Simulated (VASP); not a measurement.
# HPbNO4 (I-4) in VASP: notebook

Runs on HPbNO4. Level: PBE. Tasks: relaxation of cell and atoms.

Everything below comes from runs of VASP 6.6.1. Logs are shortened: lines on timing, memory, paths and dates and some standing lists are left out, and cuts for length are marked.

**1. The crystal as given**

It takes space group I-4 (No. 82, tetragonal). Conventional cell: a = 4.744 Å, b = 4.744 Å, c = 7.352 Å, α = 90.00°, β = 90.00°, γ = 90.00°. H (site symmetry -4) is surrounded by 4 O at 1.75 Å. Around Pb (site symmetry -4) lie 4 O at 2.18 Å. Around N (site symmetry -4) lie 4 O at 1.58 Å. Around O (site symmetry 1) lie 1 N at 1.58 Å and 1 H at 1.75 Å.

The cell was built by a generator and needn't be a form met in nature.

**2. Relaxation of cell and atoms, PBE**

INCAR reads:

```
SYSTEM = HPbNO4
PREC = Normal
ENCUT = 520
EDIFF = 1E-4
ISMEAR = 0
SIGMA = 0.15
LREAL = .False.
LASPH = .True.
NELM = 60
ALGO = Fast
ISIF = 3
LWAVE = .False.
LCHARG = .False.
GGA = PE
IBRION = 2
NSW = 24
EDIFFG = -0.08
```

KPOINTS reads:

```
regular mesh
0
Gamma
  5 5 5
  0 0 0
```

POSCAR reads:

```
HPbNO4
1.0
   -2.3720695000      2.3720695000      3.6759558100
    2.3720695000     -2.3720695000      3.6759558100
    2.3720695000      2.3720695000     -3.6759558100
H Pb N O
1 1 1 4
Direct
    0.0000000000      0.0000000000      0.0000000000
    0.5000000000      0.5000000000      0.0000000000
    0.2500000000      0.7500000000      0.5000000000
    0.1442360000      0.0249500000      0.4251140100
    0.5998359900      0.7191219900      0.5748859900
    0.9750500000      0.4001640100      0.1192860000
    0.2808780100      0.8557640000      0.8807140000
```

Potentials or basis: VASP PAW PBE potentials, release 64 (H, Pb_d, N, O).

The run is started by

```bash
> cat potpaw_PBE.64/H/POTCAR potpaw_PBE.64/Pb_d/POTCAR potpaw_PBE.64/N/POTCAR potpaw_PBE.64/O/POTCAR > POTCAR
> mpirun -np 1 vasp_std > vasp.out
```

OUTCAR:

```text
SYSTEM = HPbNO4
   PREC = Normal
   ENCUT = 520
   EDIFF = 1E-4
   ISMEAR = 0
   LREAL = .False.
   LASPH = .True.
   NELM = 60
   ISIF = 3
   GGA = PE
   IBRION = 2
   NSW = 24
   EDIFFG = -0.08

 ion  position               nearest neighbor table
   1  0.000  0.000  0.000-
   2  0.500  0.500  0.000-   5 2.18   7 2.18   4 2.18   6 2.18
   3  0.250  0.750  0.500-   4 1.58   7 1.58   6 1.58   5 1.58
   4  0.144  0.025  0.425-   3 1.58   2 2.18
   5  0.600  0.719  0.575-   3 1.58   2 2.18
   6  0.975  0.400  0.119-   3 1.58   2 2.18
   7  0.281  0.856  0.881-   3 1.58   2 2.18

  LATTYP: Found a body centered tetragonal cell.
 ALAT       =     4.7441390000
 C/A-ratio  =     1.5496830131

  Lattice vectors:

 A1 = (  -2.3720695000,   2.3720695000,   3.6759558100)
 A2 = (   2.3720695000,  -2.3720695000,   3.6759558100)
 A3 = (   2.3720695000,   2.3720695000,  -3.6759558100)

Analysis of symmetry for initial positions (statically):
=====================================================================
 Subroutine PRICEL returns:
 Original cell was already a primitive cell.

 Routine SETGRP: Setting up the symmetry group for a
 body centered tetragonal supercell.

 Subroutine GETGRP returns: Found  4 space group operations
 (whereof  4 operations were pure point group operations)
 out of a pool of 16 trial point group operations.

The static configuration has the point symmetry S_4 .

Analysis of symmetry for dynamics (positions and initial velocities):
=====================================================================
 Subroutine PRICEL returns:
 Original cell was already a primitive cell.

 Routine SETGRP: Setting up the symmetry group for a
 body centered tetragonal supercell.

 Subroutine GETGRP returns: Found  4 space group operations
 (whereof  4 operations were pure point group operations)
 out of a pool of 16 trial point group operations.

The dynamic configuration has the point symmetry S_4 .

 Subroutine INISYM returns: Found  4 space group operations
 (whereof  4 operations are pure point group operations),
 and found     1 'primitive' translations

----------------------------------------------------------------------------------------

                                     Primitive cell

  volume of cell :      82.7342

  direct lattice vectors                    reciprocal lattice vectors
    -2.372069500  2.372069500  3.675955810     0.000000000  0.210786404  0.136019045
[... 98 lines left out ...]
   ISIF   =      3    stress and relaxation
   ISYM   =      2    0-nonsym 1-usesym 2-fastsym
   POTIM  = 0.5000    time-step for ionic-motion
   TEBEG  =    0.0;   TEEND  =   0.0 temperature during run
   PSTRESS=    0.0 pullay stress
   NELECT =      44.0000    total number of electrons
   NUPDOWN=      -1.0000    fix difference up-down
   EMIN   =  10.00;   EMAX   =-10.00  energy-range for DOS
   EFERMI =   0.00;   METHOD = LEGACY
   ISMEAR =     0;   SIGMA  =   0.15  broadening in eV -4-tet -1-fermi 0-gaus
   EFERMI_NEDOS =   21; number of points for ismear=-14 and -15
   IALGO  =     68    algorithm
   IMIX   =      4    mixing-type and parameters
     AMIX     =   0.40;   BMIX     =  1.00
     AMIX_MAG =   1.60;   BMIX_MAG =  1.00
  volume/ion in A,a.u.               =      11.82        79.76
  Fermi-wavevector in a.u.,A,eV,Ry     =   1.326368  2.506472 23.936076  1.759252
  Thomas-Fermi vector in A             =   2.455760
   LORBIT       =      0    0 simple, 1 ext, 2 COOP (PROOUT), +10 PAW based schemes
   GGA     = PE    functional components
   LHFCALC =     F    Hartree Fock is set to
   AEXX    =    0.0000 exact exchange contribution
   IVDW    =     0    specifies the selected vdW correction
   LEPSILON=     F    determine dielectric tensor
   LRPA    =     F    only Hartree local field effects (RPA)
 conjugate gradient relaxation of ions
 non-spin polarized calculation
 RMM-DIIS sequential band-by-band and
 Gauss-broadening in eV      SIGMA  =   0.15
  energy-cutoff  :      520.00
  volume of cell :       82.73
 maximum number of plane-waves:      2246
   NGX = 19   NGY = 19   NGZ = 19

--------------------------------------- Ionic step        1  -------------------------------------------

 number of electron      44.0000014 magnetization

 Free energy of the ion-electron system (eV)
  ---------------------------------------------------
  ext. energy  EPLUGINS =         0.00000000
  ---------------------------------------------------
  free energy    TOTEN  =       -33.09990315 eV

  energy without entropy =      -33.09819079  energy(sigma->0) =      -33.09904697

------------------------ aborting loop because EDIFF is reached ----------------------------------------

  FORCE on cell =-STRESS in cart. coord.  units (eV):
  Direction    XX          YY          ZZ          XY          YZ          ZX
  --------------------------------------------------------------------------------------
  -------------------------------------------------------------------------------------
  Total        2.2760852      2.2760852     -2.2089495      0.0000011      0.0000000     -0.0000000
  in kB       44.0772006     44.0772006    -42.7770944      0.0000213      0.0000000     -0.0000000
  external PRESSURE =      15.1257689 kB  Pullay stress =       0.0000000 kB
[... 104 lines left out ...]
  FREE ENERGIE OF THE ION-ELECTRON SYSTEM (eV)
  ---------------------------------------------------
  free  energy   TOTEN  =       -35.6606796182 eV

  energy  without entropy=      -35.6606796182  energy(sigma->0) =      -35.66067962

[... ionic steps 4 to 16 ...]

--------------------------------------- Ionic step       17  -------------------------------------------

 number of electron      44.0000019 magnetization

------------------------ aborting loop because EDIFF is reached ----------------------------------------
[... 77 lines left out ...]
--------------------------------------- Ionic step       19  -------------------------------------------

 number of electron      44.0000023 magnetization

 Free energy of the ion-electron system (eV)
  ---------------------------------------------------
  ext. energy  EPLUGINS =         0.00000000
  ---------------------------------------------------
  free energy    TOTEN  =       -35.91390046 eV

  energy without entropy =      -35.91390046  energy(sigma->0) =      -35.91390046

 E-fermi :   3.4755     XC(G=0):  -9.8489

 val. band max:        2.8229784164   @ k =  -0.4000   0.4000   0.4000
 cond. band min:       5.6829779496   @ k =   0.0000   0.0000   0.0000
 fundamental gap:      2.8599995332
 Fermi energy:         3.4754979721

 k-point     1 :       0.0000    0.0000    0.0000
  band No.  band energies     occupation
      1     -21.8258      2.00000
      2     -16.1196      2.00000
      3     -16.1196      2.00000
      4     -15.6195      2.00000
      5     -12.4539      2.00000
      6     -12.4387      2.00000
[... 632 lines left out ...]
  FREE ENERGIE OF THE ION-ELECTRON SYSTEM (eV)
  ---------------------------------------------------
  free  energy   TOTEN  =       -35.9139004555 eV

  energy  without entropy=      -35.9139004555  energy(sigma->0) =      -35.91390046

 reached required accuracy - stopping structural energy minimisation
```

OSZICAR:

```text
N       E                     dE             d eps       ncg     rms          rms(c)
DAV:   1     0.481606081885E+03    0.48161E+03   -0.22869E+04  1092   0.183E+03
DAV:   2     0.196620881198E+02   -0.46194E+03   -0.44897E+03  1286   0.474E+02
DAV:   3    -0.343846290258E+02   -0.54047E+02   -0.52571E+02  1460   0.167E+02
[... 146 lines left out ...]
DAV:   1    -0.359116332613E+02   -0.10039E-02   -0.21672E+00  1092   0.105E+01    0.429E-01
RMM:   2    -0.359137262242E+02   -0.20930E-02   -0.47962E-02  1406   0.184E+00    0.179E-01
RMM:   3    -0.359139093509E+02   -0.18313E-03   -0.59770E-03  1354   0.672E-01    0.101E-01
RMM:   4    -0.359138998532E+02    0.94976E-05   -0.14659E-03  1202   0.285E-01    0.318E-02
RMM:   5    -0.359139004555E+02   -0.60226E-06   -0.31415E-04   725   0.160E-01
  19 F= -.35913900E+02 E0= -.35913900E+02  d E =-.324993E-02
```

It took 2.2 min on 1 thread of Intel Xeon 6975P-C (Granite Rapids), shared host; peak memory 0.2 GiB.

Results:

```yaml
Free_energy: -35.9139 eV
Relaxed_volume: 11.66 Å³/atom
Relaxed_cell: a = 4.826 Å, b = 4.826 Å, c = 4.826 Å, α = 118.04°, β = 118.04°, γ = 93.43°
Space_group_after_relaxing_to_0.05_Å: I-4 (No. 82)
Energy_gained_by_relaxing: 402.0 meV/atom
Ionic_steps: 19
Pressure_after_relaxing: 0.3 GPa
Largest_force_after_relaxing: 0.075 eV/Å
Band_gap_on_the_k_mesh: 2.86 eV, indirect (least direct gap 3.11 eV)
```

Forces on the atoms (eV/Å):
```
H    0.000  0.000  0.000
Pb   0.000  0.000  0.000
N    0.000  0.000  0.000
O   -0.035 -0.025  0.061
O    0.035  0.025  0.061
O   -0.025  0.035 -0.061
O    0.025 -0.035 -0.061
```

The path:
```
step  energy change (eV)  largest force (eV/Å)  pressure (GPa)  volume (Å³)
   1              0.0000                4.1603            1.51        82.73
   2             -2.4360                1.2012            0.48        84.05
   3             -2.5608                0.7858            1.98        84.35
   4             -2.5617                0.8451            2.30        84.38
   5             -2.6396                0.5598           -3.55        86.70
   6             -2.6414                0.5095           -3.16        86.39
   7             -2.7205                0.2571           -2.35        85.18
   8             -2.7659                0.2636           -1.29        82.94
   9             -2.7675                0.1975           -1.43        83.33
  10             -2.7840                0.2010            0.45        81.84
  11             -2.7853                0.2349            1.06        81.31
  12             -2.7941                0.0810            0.56        81.13
  13             -2.7946                0.1367            0.38        81.09
  14             -2.7936                0.2658            0.12        81.00
  15             -2.7946                0.1683            0.31        81.07
  16             -2.8001                0.1455            0.29        81.16
  17             -2.8098                0.1294            0.10        81.42
  18             -2.8107                0.1370            0.08        81.53
  19             -2.8140                0.0748            0.26        81.65
```

Final structure:
```cif
data_structure
_symmetry_space_group_name_H-M 'P 1'
_symmetry_Int_Tables_number 1
_cell_length_a 4.8256
_cell_length_b 4.8256
_cell_length_c 4.8256
_cell_angle_alpha 118.042
_cell_angle_beta 118.042
_cell_angle_gamma 93.426
_cell_volume 81.65
loop_
_atom_site_label
_atom_site_type_symbol
_atom_site_fract_x
_atom_site_fract_y
_atom_site_fract_z
_atom_site_occupancy
H1 H 0.00000 0.00000 0.00000 1
Pb1 Pb 0.50000 0.50000 0.00000 1
N1 N 0.25000 0.75000 0.50000 1
O1 O 0.14355 0.95531 0.36851 1
O2 O 0.58680 0.77503 0.63149 1
O3 O 0.04469 0.41320 0.18824 1
O4 O 0.22497 0.85645 0.81176 1
```

Caveat: spin-orbit coupling is left out, which as a rule narrows the gap of such compounds by several tenths of an eV; an odd mesh through Γ misses points on the zone boundary, where band edges often lie; the relaxation stopped at a loose force limit of 0.08 eV/Å, so its end isn't a converged minimum.

**3. Relaxation of cell and atoms, PBE**

This run uses another cell than the first one, of 11.19 Å³/atom, 0.947 times its volume.

INCAR is that of step 2.

KPOINTS reads:

```
regular mesh
0
Gamma
  7 7 7
  0 0 0
```

POSCAR reads:

```
HPbNO4
1.0
   -1.8416945100      1.8416945100      5.7725870400
    1.8416945100     -1.8416945100      5.7725870400
    1.8416945100      1.8416945100     -5.7725870400
H Pb N O
1 1 1 4
Direct
    0.0015710000      0.0015710000      0.0000000000
    0.6495299900      0.6495299900      0.0000000000
    0.3498109900      0.3498109900      0.0000000000
    0.7476599900      0.2476599900      0.5000000000
    0.2476599900      0.7476599900      0.5000000000
    0.0018839900      0.5018839900      0.5000000000
    0.5018839900      0.0018839900      0.5000000000
```

Potentials or basis: VASP PAW PBE potentials, release 64 (H, Pb_d, N, O).

The run is started by

```bash
> cat potpaw_PBE.64/H/POTCAR potpaw_PBE.64/Pb_d/POTCAR potpaw_PBE.64/N/POTCAR potpaw_PBE.64/O/POTCAR > POTCAR
> mpirun -np 1 vasp_std > vasp.out
```

It took 8.3 min on 1 thread of Intel Xeon 6975P-C (Granite Rapids), shared host; peak memory 0.28 GiB.

It converged, with:

- Free energy: -29.9756 eV
- Relaxed volume: 11.02 Å³/atom
- Relaxed cell: a = 6.715 Å, b = 6.715 Å, c = 6.715 Å, α = 149.64°, β = 149.64°, γ = 43.46°
- Space group after relaxing (to 0.05 Å): I4mm (No. 107)
- Energy gained by relaxing: 348.1 meV/atom
- Ionic steps: 21
- Pressure after relaxing: 0.2 GPa
- Largest force after relaxing: 0.041 eV/Å
- Band gap on the k mesh: none (metal or under the smearing width)

Forces on the atoms (eV/Å):
```
H    0.000  0.000 -0.027
Pb   0.000  0.000 -0.041
N    0.000  0.000 -0.011
O    0.000  0.000  0.001
O    0.000  0.000  0.001
O    0.000  0.000  0.039
O    0.000  0.000  0.039
```

Stress tensor (GPa, compression positive):
```
0.16 0.00 0.00
0.00 0.16 0.00
0.00 0.00 0.25
```

Step by step:
```tsv
step	energy change (eV)	largest force (eV/Å)	pressure (GPa)	volume (Å³)
1	0.0000	3.0158	-7.51	78.32
2	-1.2123	2.9491	-4.46	72.51
3	9.5326	10.5338	62.66	56.72
4	-1.5126	2.8163	1.49	68.89
5	-1.4952	2.3142	16.08	63.58
6	-1.6775	2.2917	6.97	66.35
7	-1.9669	1.5313	2.64	68.82
8	-1.9767	1.3510	3.08	68.39
9	-2.1831	0.5352	-1.35	70.96
10	-2.2321	0.6951	-3.45	72.66
11	-2.3291	0.2410	3.02	70.87
12	-2.3295	0.2233	2.74	70.96
13	-2.3691	0.3223	1.34	72.59
14	-2.3872	0.4225	0.34	74.33
15	-2.3884	0.4565	0.15	74.84
16	-2.4146	0.3067	-0.44	76.03
17	-2.4195	0.2569	-1.03	76.80
18	-2.4313	0.1546	1.06	76.38
19	-2.4317	0.1425	0.96	76.43
20	-2.4350	0.2161	-0.15	77.55
21	-2.4366	0.0413	0.19	77.13
```

Final structure:
```cif
data_structure
_symmetry_space_group_name_H-M 'P 1'
_symmetry_Int_Tables_number 1
_cell_length_a 6.7152
_cell_length_b 6.7152
_cell_length_c 6.7152
_cell_angle_alpha 149.644
_cell_angle_beta 149.644
_cell_angle_gamma 43.465
_cell_volume 77.13
loop_
_atom_site_label
_atom_site_type_symbol
_atom_site_fract_x
_atom_site_fract_y
_atom_site_fract_z
_atom_site_occupancy
H1 H 0.00654 0.00654 0.00000 1
Pb1 Pb 0.63494 0.63494 0.00000 1
N1 N 0.29903 0.29903 0.00000 1
O1 O 0.75468 0.25468 0.50000 1
O2 O 0.25468 0.75468 0.50000 1
O3 O 0.02507 0.52507 0.50000 1
O4 O 0.52507 0.02507 0.50000 1
```

Levels at points of the mesh, in eV from the Fermi level:
| k point | band 20 | band 21 | band 22 | band 23 | band 24 | band 25 |
| --- | --- | --- | --- | --- | --- | --- |
| (0.00, 0.00, 0.00) | -0.79 | -0.65 | -0.07 | -0.07 | 1.46 | 2.31 |

Caveat: the relaxation stopped at a loose force limit of 0.08 eV/Å, so its end isn't a converged minimum.
